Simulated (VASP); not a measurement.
Below: the density of states against energy of CdF2 (111), 2 units.

Method: PBE; plane waves and PAW (F, Cd) (VASP 6.6.1). Run with PAW datasets (F, Cd), PAW release PBE 64, 12×12×1 k-mesh, ENCUT 400 eV, ISMEAR 0, SIGMA 0.05 eV. Semilocal band edges put the ionisation potential too low and the gap too small. The cell in the plane was kept as given and was not relaxed here.

The density of states has structure finer than the step of the table below, so its rows give means over 1 eV, whole bins alone (the curve runs from -12.0 to 11.2 eV). Peaks (eV: height): total -5.1: 23.7, -4.5: 44.0, -1.6: 11.7, -0.3: 24.0; F p -2.9: 3.81, -1.6: 7.65, -0.9: 7.04, -0.3: 17.6; Cd s -2.9: 0.764, 5.8: 0.810, 6.5: 1.37, 6.8: 2.29; Cd p 9.2: 0.619, 9.6: 0.642, 9.9: 0.514, 11.0: 0.598; Cd d -5.1: 18.7, -4.5: 41.1.

Means over bins of 0.080 eV. The density of states by energy, zero at the valence-band top; means over each step; values in states/eV/cell:

```
energy (eV)    total      F p     Cd s     Cd p     Cd d
         -6  0.00343   4.7e-4        0        0  0.00256
         -5     16.8     1.06   0.0171   0.0131     14.4
         -4     3.25   0.0501  0.00139   6.6e-4     3.04
         -3     2.73     1.46    0.270   0.0118    0.230
         -2     6.23     3.92    0.116    0.170    0.449
         -1     6.24     4.35   0.0325    0.113    0.402
          0     8.82     6.52  0.00216   0.0100    0.826
          1        0        0        0        0        0
          2        0        0        0        0        0
          3   0.0750  0.00553   0.0266   1.8e-4   3.1e-4
          4    0.312   0.0423    0.105  0.00266  0.00147
          5    0.842    0.150    0.268   0.0173  0.00336
          6     1.34    0.296    0.474   0.0255  0.00716
          7     1.44    0.356    0.595   0.0171  0.00877
          8    0.824   0.0586   0.0187   0.0449  0.00270
          9     2.81    0.157   0.0970    0.226  0.00875
         10     4.23    0.269    0.162    0.375   0.0162
```

Q: Read off the main features.

The most electronegative element, F, holds 88 % of the projected states in the top 2.5 eV of the filled bands, while the other elements hold 68 % at the bottom of the empty ones. The most distinct maxima of the density of states (total) lie at -5.09, -4.54, -1.58, -0.86 and -0.30 eV, the highest at -4.54 eV.

Wall times in the study that this comes from, which may hold more runs than are used here (VASP, PBE, CdF2, 6 atoms, k-mesh 12×12×1, cutoff 400 eV), all on 2 MPI ranks of AMD EPYC 7R43 (Zen 3), shared host:

| run | runs | wall time |
| --- | --- | --- |
| relaxation of atoms | 1 | 3.4 min |
| SCF, bands and DOS | 1 | 3 min |
| SCF | 2 | 94 to 98 s each |

[Lines on the potential files, build, host, timing and source positions are cut from VASP's logs without a mark.]

[Logs are printed without paths, hosts, clocks, repeated set-up lines and the standing remarks that a program may print on its own settings, such as how far it seeks lower states.]

[Hosts, paths, dates, database ids (printed as entryN), source tags and the programs' standing remarks are cut or masked in the printed files.]

[Runs that stopped without an error message from VASP are left out.]

[In band tables of VASP the shares of atoms and orbitals are scaled to a sum of 1 inside the atoms' spheres.]
